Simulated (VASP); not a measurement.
# BIr (Pm-3m) in VASP: further runs, part 2 of 3

VASP 6.6.1. Earlier steps stand in the parts before.

### Step 3. Single point, PBE

This run uses another cell than the first one, of 10.23 Å³/atom, 0.982 times its volume.

Input file INCAR:

```
ALGO = Normal ; EDIFF = 1E-6
ENCUT = 500 ; GGA = PE
GGA_COMPAT = F ; ISIF = 2
ISMEAR = 0 ; LASPH = T
LCHARG = F ; LREAL = F
LWAVE = F ; NBANDS = 13
NELM = 120 ; PREC = Accurate
SIGMA = 0.1
```

Input file KPOINTS:

```
k-points
0
Gamma
  6 6 6
```

Input file POSCAR:

```
BIr
1.0
    2.7349642079      0.0000000000      0.0000000000
    0.0000000000      2.7349642079      0.0000000000
    0.0000000000      0.0000000000      2.7349642079
B Ir
1 1
Direct
    0.5000000000      0.5000000000      0.5000000000
    0.0000000000      0.0000000000      0.0000000000
```

Potentials or basis: VASP PAW PBE potentials, release 64 (B, Ir).

Started as:

```console
cat potpaw_PBE.64/B/POTCAR potpaw_PBE.64/Ir/POTCAR > POTCAR
mpirun -np 1 vasp_std > vasp.out
```

OUTCAR:

```text
EDIFF = 1E-6
   ENCUT = 500
   GGA = PE
   ISIF = 2
   ISMEAR = 0
   LASPH = T
   LREAL = F
   NELM = 120
   PREC = Accurate

 ion  position               nearest neighbor table
   1  0.500  0.500  0.500-   2 2.37   2 2.37   2 2.37   2 2.37   2 2.37   2 2.37   2 2.37   2 2.37

   2  0.000  0.000  0.000-   1 2.37   1 2.37   1 2.37   1 2.37   1 2.37   1 2.37   1 2.37   1 2.37

  LATTYP: Found a simple cubic cell.
 ALAT       =     2.7349642079

  Lattice vectors:

 A1 = (   2.7349642079,   0.0000000000,   0.0000000000)
 A2 = (   0.0000000000,   2.7349642079,   0.0000000000)
 A3 = (   0.0000000000,   0.0000000000,   2.7349642079)

Analysis of symmetry for initial positions (statically):
=====================================================================
 Subroutine PRICEL returns:
 Original cell was already a primitive cell.

 Routine SETGRP: Setting up the symmetry group for a
 simple cubic supercell.

 Subroutine GETGRP returns: Found 48 space group operations
 (whereof 48 operations were pure point group operations)
[... 170 lines left out ...]
      2       3.7039      2.00000
      3       3.7039      2.00000
      4       9.3867      2.00000
      5       9.3867      2.00000
      6       9.3867      2.00000
      7      12.1816      0.00000
      8      12.1816      0.00000
      9      12.1816      0.00000
     10      20.7562      0.00000
     11      26.2132      0.00000
     12      26.2132      0.00000
     13      33.3339      0.00000
[... 290 lines left out ...]
  band No.  band energies     occupation
      1       1.8988      2.00000
      2       1.8988      2.00000
      3       1.8988      2.00000
      4       7.6130      2.00000
      5      11.4269      0.00000
      6      11.4269      0.00000
      7      15.8296      0.00000
      8      15.8296      0.00000
      9      15.8296      0.00000
     10      17.3677      0.00000
     11      17.3677      0.00000
     12      17.3677      0.00000
     13      22.5142      0.00000

------------------------ aborting loop because EDIFF is reached ----------------------------------------

  FORCE on cell =-STRESS in cart. coord.  units (eV):
  Direction    XX          YY          ZZ          XY          YZ          ZX
  --------------------------------------------------------------------------------------
  -------------------------------------------------------------------------------------
  Total        0.0951245      0.0951245      0.0951245      0.0000000      0.0000000      0.0000000
  in kB        7.4498613      7.4498613      7.4498613      0.0000000      0.0000000      0.0000000
  external PRESSURE =       7.4498613 kB  Pullay stress =       0.0000000 kB

 VOLUME and BASIS-vectors are now :
 -----------------------------------------------------------------------------
  energy-cutoff  :      500.00
  volume of cell :       20.46
      direct lattice vectors                 reciprocal lattice vectors
     2.734964208  0.000000000  0.000000000     0.365635498  0.000000000  0.000000000
     0.000000000  2.734964208  0.000000000     0.000000000  0.365635498  0.000000000
     0.000000000  0.000000000  2.734964208     0.000000000  0.000000000  0.365635498

 POSITION                                       TOTAL-FORCE (eV/Angst)
 -----------------------------------------------------------------------------------
      1.36748      1.36748      1.36748         0.000000      0.000000      0.000000
      0.00000      0.00000      0.00000         0.000000      0.000000      0.000000
 -----------------------------------------------------------------------------------
    total drift:                                0.000000      0.000000      0.000000

  FREE ENERGIE OF THE ION-ELECTRON SYSTEM (eV)
  ---------------------------------------------------
  free  energy   TOTEN  =       -15.2940342636 eV

  energy  without entropy=      -15.2915736117  energy(sigma->0) =      -15.29280394
```

Wall time 4.7 s (1 thread of Intel Xeon 6975P-C, shared host); peak memory 0.13 GiB.

What came out:

| Property | Result |
| --- | --- |
| Free energy | -15.2940 eV |
| Pressure | 0.7 GPa |
| Band gap on the k mesh | zero (band 6 reaches 11.43 eV, above the bottom of band 7 at 10.79 eV) |

Caveat: the k points lie up to 0.38 Å⁻¹ apart; spin-orbit coupling is left out, which moves the levels of the heavy elements.

### Step 4. Relaxation of cell and atoms, PBE

Input file INCAR:

```
SYSTEM = BIr
  PREC = Accurate
  ENCUT = 500
  EDIFF = 1E-7
  ISMEAR = 0
  SIGMA = 0.1
  LREAL = .False.
  LASPH = .True.
  NELM = 120
  ALGO = Normal
  ISIF = 3
  LWAVE = .False.
  LCHARG = .False.
  GGA = PE
  IBRION = 2
  NSW = 90
  EDIFFG = -0.04
  GGA_COMPAT = .False.
  NELMIN = 4
```

Input file KPOINTS:

```
Automatic mesh
0
Gamma
  6 6 6
  0 0 0
```

Input file POSCAR:

```
BIr
1.0
    2.7512237400      0.0000000000      0.0000000000
    0.0000000000      2.7512237400      0.0000000000
    0.0000000000      0.0000000000      2.7512237400
B Ir
1 1
Direct
    0.5000000000      0.5000000000      0.5000000000
    0.0000000000      0.0000000000      0.0000000000
```

Potentials or basis: VASP PAW PBE potentials, release 64 (B, Ir).

Started as:

```console
cat potpaw_PBE.64/B/POTCAR potpaw_PBE.64/Ir/POTCAR > POTCAR
mpirun -np 1 vasp_std > vasp.out
```

OUTCAR:

```text
SYSTEM = BIr
   PREC = Accurate
   ENCUT = 500
   EDIFF = 1E-7
   ISMEAR = 0
   LREAL = .False.
   LASPH = .True.
   NELM = 120
   ISIF = 3
   GGA = PE
   IBRION = 2
   NSW = 90
   EDIFFG = -0.04
   NELMIN = 4

 ion  position               nearest neighbor table
   1  0.500  0.500  0.500-   2 2.38   2 2.38   2 2.38   2 2.38   2 2.38   2 2.38   2 2.38   2 2.38

   2  0.000  0.000  0.000-   1 2.38   1 2.38   1 2.38   1 2.38   1 2.38   1 2.38   1 2.38   1 2.38

  LATTYP: Found a simple cubic cell.
 ALAT       =     2.7512237400

  Lattice vectors:

 A1 = (   2.7512237400,   0.0000000000,   0.0000000000)
 A2 = (   0.0000000000,   2.7512237400,   0.0000000000)
 A3 = (   0.0000000000,   0.0000000000,   2.7512237400)

Analysis of symmetry for initial positions (statically):
=====================================================================
 Subroutine PRICEL returns:
 Original cell was already a primitive cell.

 Routine SETGRP: Setting up the symmetry group for a
 simple cubic supercell.

 Subroutine GETGRP returns: Found 48 space group operations
 (whereof 48 operations were pure point group operations)
 out of a pool of 48 trial point group operations.

The static configuration has the point symmetry O_h .

Analysis of symmetry for dynamics (positions and initial velocities):
=====================================================================
 Subroutine PRICEL returns:
 Original cell was already a primitive cell.

 Routine SETGRP: Setting up the symmetry group for a
 simple cubic supercell.

 Subroutine GETGRP returns: Found 48 space group operations
 (whereof 48 operations were pure point group operations)
 out of a pool of 48 trial point group operations.

The dynamic configuration has the point symmetry O_h .

 Subroutine INISYM returns: Found 48 space group operations
 (whereof 48 operations are pure point group operations),
 and found     1 'primitive' translations

----------------------------------------------------------------------------------------

                                     Primitive cell

  volume of cell :      20.8247

  direct lattice vectors                    reciprocal lattice vectors
     2.751223740  0.000000000  0.000000000     0.363474619  0.000000000  0.000000000
     0.000000000  2.751223740  0.000000000     0.000000000  0.363474619  0.000000000
     0.000000000  0.000000000  2.751223740     0.000000000  0.000000000  0.363474619

  length of vectors
     2.751223740  2.751223740  2.751223740     0.363474619  0.363474619  0.363474619

  position of ions in fractional coordinates (direct lattice)
     0.500000000  0.500000000  0.500000000
     0.000000000  0.000000000  0.000000000

  ion indices of the primitive-cell ions
   primitive index   ion index
                 1           1
                 2           2

----------------------------------------------------------------------------------------

 KPOINTS: Automatic mesh

Automatic generation of k-mesh.
 Grid dimensions read from file:
 generate k-points for:    6    6    6

 Generating k-lattice:

  Cartesian coordinates                     Fractional coordinates (reciprocal lattice)
     0.060579103  0.000000000  0.000000000     0.166666667  0.000000000  0.000000000
     0.000000000  0.060579103  0.000000000     0.000000000  0.166666667  0.000000000
     0.000000000  0.000000000  0.060579103     0.000000000  0.000000000  0.166666667

  Length of vectors
     0.060579103  0.060579103  0.060579103

  Shift w.r.t. Gamma in fractional coordinates (k-lattice)
     0.000000000  0.000000000  0.000000000

 Subroutine IBZKPT returns following result:
 ===========================================

 Found     20 irreducible k-points:

 Following reciprocal coordinates:
            Coordinates               Weight
  0.000000  0.000000  0.000000      1.000000
  0.166667  0.000000  0.000000      6.000000
  0.333333  0.000000  0.000000      6.000000
  0.500000  0.000000  0.000000      3.000000
  0.166667  0.166667  0.000000     12.000000
  0.333333  0.166667  0.000000     24.000000
[... 12 lines left out ...]
  0.500000  0.500000  0.333333      6.000000
  0.500000  0.500000  0.500000      1.000000
   k-points           NKPTS =     20   k-points in BZ     NKDIM =     20   number of bands    NBANDS=     10
   number of dos      NEDOS =    301   number of ions     NIONS =      2
   total plane-waves  NPLWV =   8000
   dimension x,y,z NGX =    20 NGY =   20 NGZ =   20
   dimension x,y,z NGXF=    40 NGYF=   40 NGZF=   40
   ions per type =               1   1
   NGX,Y,Z   is equivalent  to a cutoff of  12.09, 12.09, 12.09 a.u.
   NGXF,Y,Z  is equivalent  to a cutoff of  24.17, 24.17, 24.17 a.u.
 SYSTEM =  BIr
   PREC   = accura    normal or accurate (medium, high low for compatibility)
   ISTART =      0    job   : 0-new  1-cont  2-samecut
   ICHARG =      2    charge: 1-file 2-atom 10-const
   ISPIN  =      1    spin polarized calculation?
   LNONCOLLINEAR =      F non collinear calculations
   LSORBIT =      F    spin-orbit coupling
   LASPH  =      T    aspherical Exc in radial PAW
   ENCUT  =  500.0 eV  36.75 Ry    6.06 a.u.   5.02  5.02  5.02*2*pi/ulx,y,z
   NELM   =    120;   NELMIN=  4; NELMDL= -5     # of ELM steps
   EDIFF  = 0.1E-06   stopping-criterion for ELM
   LREAL  =      F    real-space projection
   EDIFFG = -.4E-01   stopping-criterion for IOM
   NSW    =     90    number of steps for IOM
   IBRION =      2    ionic relax: 0-MD 1-quasi-New 2-CG
   NFREE  =      1    steps in history (QN), initial steepest desc. (CG)
   ISIF   =      3    stress and relaxation
   ISYM   =      2    0-nonsym 1-usesym 2-fastsym
   POTIM  = 0.5000    time-step for ionic-motion
   TEBEG  =    0.0;   TEEND  =   0.0 temperature during run
   PSTRESS=    0.0 pullay stress
   NELECT =      12.0000    total number of electrons
   NUPDOWN=      -1.0000    fix difference up-down
   EMIN   =  10.00;   EMAX   =-10.00  energy-range for DOS
   EFERMI =   0.00;   METHOD = LEGACY
   ISMEAR =     0;   SIGMA  =   0.10  broadening in eV -4-tet -1-fermi 0-gaus
   EFERMI_NEDOS =   21; number of points for ismear=-14 and -15
   IALGO  =     38    algorithm
   IMIX   =      4    mixing-type and parameters
     AMIX     =   0.40;   BMIX     =  1.00
     AMIX_MAG =   1.60;   BMIX_MAG =  1.00
  volume/ion in A,a.u.               =      10.41        70.27
  Fermi-wavevector in a.u.,A,eV,Ry     =   1.362310  2.574393 25.250903  1.855889
  Thomas-Fermi vector in A             =   2.488811
   LORBIT       =      0    0 simple, 1 ext, 2 COOP (PROOUT), +10 PAW based schemes
   GGA     = PE    functional components
   LHFCALC =     F    Hartree Fock is set to
   AEXX    =    0.0000 exact exchange contribution
   IVDW    =     0    specifies the selected vdW correction
   LEPSILON=     F    determine dielectric tensor
   LRPA    =     F    only Hartree local field effects (RPA)
 conjugate gradient relaxation of ions
 non-spin polarized calculation
 Gauss-broadening in eV      SIGMA  =   0.10
  energy-cutoff  :      500.00
  volume of cell :       20.82
 maximum number of plane-waves:       552
   NGX = 11   NGY = 11   NGZ = 11

--------------------------------------- Ionic step        1  -------------------------------------------

 number of electron      12.0000000 magnetization

 Free energy of the ion-electron system (eV)
  ---------------------------------------------------
  ext. energy  EPLUGINS =         0.00000000
  ---------------------------------------------------
  free energy    TOTEN  =       -15.28912417 eV

  energy without entropy =      -15.28676144  energy(sigma->0) =      -15.28794281

------------------------ aborting loop because EDIFF is reached ----------------------------------------

  FORCE on cell =-STRESS in cart. coord.  units (eV):
  Direction    XX          YY          ZZ          XY          YZ          ZX
  --------------------------------------------------------------------------------------
  -------------------------------------------------------------------------------------
  Total       -0.6657514     -0.6657514     -0.6657514     -0.0000000     -0.0000000      0.0000000
  in kB      -51.2206338    -51.2206338    -51.2206338     -0.0000000     -0.0000000      0.0000000
  external PRESSURE =     -51.2206338 kB  Pullay stress =       0.0000000 kB
[... 57 lines left out ...]
  energy  without entropy=      -15.2677689924  energy(sigma->0) =      -15.26883188

--------------------------------------- Ionic step        3  -------------------------------------------

 number of electron      11.9999998 magnetization

 Free energy of the ion-electron system (eV)
  ---------------------------------------------------
  ext. energy  EPLUGINS =         0.00000000
  ---------------------------------------------------
  free energy    TOTEN  =       -15.29436763 eV

  energy without entropy =      -15.29190916  energy(sigma->0) =      -15.29313839

 E-fermi :  10.9794     XC(G=0): -13.5948

 val. band max:       10.7504230765   @ k =   0.3333   0.0000   0.0000
 cond. band min:      11.0647753318   @ k =   0.3333   0.3333   0.3333
 fundamental gap:      0.3143522554
 Fermi energy:        10.9793673806

 k-point     1 :       0.0000    0.0000    0.0000
  band No.  band energies     occupation
      1      -3.6954      2.00000
      2       3.6890      2.00000
      3       3.6890      2.00000
      4       9.3513      2.00000
      5       9.3513      2.00000
      6       9.3513      2.00000
      7      12.1463      0.00000
      8      12.1463      0.00000
      9      12.1463      0.00000
     10      20.6839      0.00000
[... 274 lines left out ...]
  FREE ENERGIE OF THE ION-ELECTRON SYSTEM (eV)
  ---------------------------------------------------
  free  energy   TOTEN  =       -15.2943676287 eV

  energy  without entropy=      -15.2919091557  energy(sigma->0) =      -15.29313839

 reached required accuracy - stopping structural energy minimisation
```

OSZICAR:

```text
N       E                     dE             d eps       ncg     rms          rms(c)
DAV:   1     0.621082801435E+02    0.62108E+02   -0.56454E+03   408   0.110E+03
DAV:   2    -0.133742632766E+02   -0.75483E+02   -0.70617E+02   410   0.246E+02
DAV:   3    -0.165735395003E+02   -0.31993E+01   -0.30960E+01   476   0.541E+01
[... 27 lines left out ...]
DAV:   5    -0.152943696634E+02    0.88855E-05   -0.31677E-04   414   0.139E-01    0.477E-02
DAV:   6    -0.152943672819E+02    0.23816E-05   -0.42770E-05   416   0.676E-02    0.704E-03
DAV:   7    -0.152943677037E+02   -0.42185E-06   -0.77400E-07   422   0.710E-03    0.343E-03
DAV:   8    -0.152943675988E+02    0.10488E-06   -0.38814E-07   418   0.498E-03    0.666E-04
DAV:   9    -0.152943676287E+02   -0.29870E-07   -0.85379E-09   200   0.892E-04
   3 F= -.15294368E+02 E0= -.15293138E+02  d E =-.524346E-02
```

CONTCAR:

```text
BIr
   1.00000000000000
     2.7370953127661282   -0.0000000000000000    0.0000000000000000
    -0.0000000000000000    2.7370953127661282   -0.0000000000000000
    -0.0000000000000000   -0.0000000000000000    2.7370953127661282
  B               Ir
     1     1
Direct
     0.5000000000000000    0.5000000000000000    0.5000000000000000
     0.0000000000000000    0.0000000000000000    0.0000000000000000

  0.00000000E+00  0.00000000E+00  0.00000000E+00
  0.00000000E+00  0.00000000E+00  0.00000000E+00
```

It took 9.6 s on 1 thread of Intel Xeon 6975P-C, shared host; peak memory 0.13 GiB.

Results:

```
Free energy                            : -15.2944 eV
Relaxed volume                         : 10.25 Å³/atom
Relaxed cell                           : a = 2.737 Å, b = 2.737 Å, c = 2.737 Å, α = 90.00°, β = 90.00°, γ = 90.00°
Space group after relaxing (to 0.05 Å) : Pm-3m (No. 221)
Energy gained by relaxing              : 2.6 meV/atom
Ionic steps                            : 3
Pressure after relaxing                : 0.0 GPa
Band gap on the k mesh                 : zero (band 6 reaches 11.38 eV, above the bottom of band 7 at 10.75 eV)
```

The path:
```tsv
step	energy change (eV)	largest force (eV/Å)	pressure (GPa)	volume (Å³)
1	0.0000	0.0000	-5.12	20.82
2	0.0192	0.0000	12.20	19.84
3	-0.0052	0.0000	-0.04	20.51
```

Final structure:
```xyz
2
Lattice="2.7371 0.0000 0.0000 0.0000 2.7371 0.0000 0.0000 0.0000 2.7371" Properties=species:S:1:pos:R:3 pbc="T T T"
B     1.3685    1.3685    1.3685
Ir    0.0000    0.0000    0.0000
```

Caveat: the k points lie up to 0.38 Å⁻¹ apart in the final cell; spin-orbit coupling is left out, which moves the levels of the heavy elements.

(Part 2 of 3 ends here.)
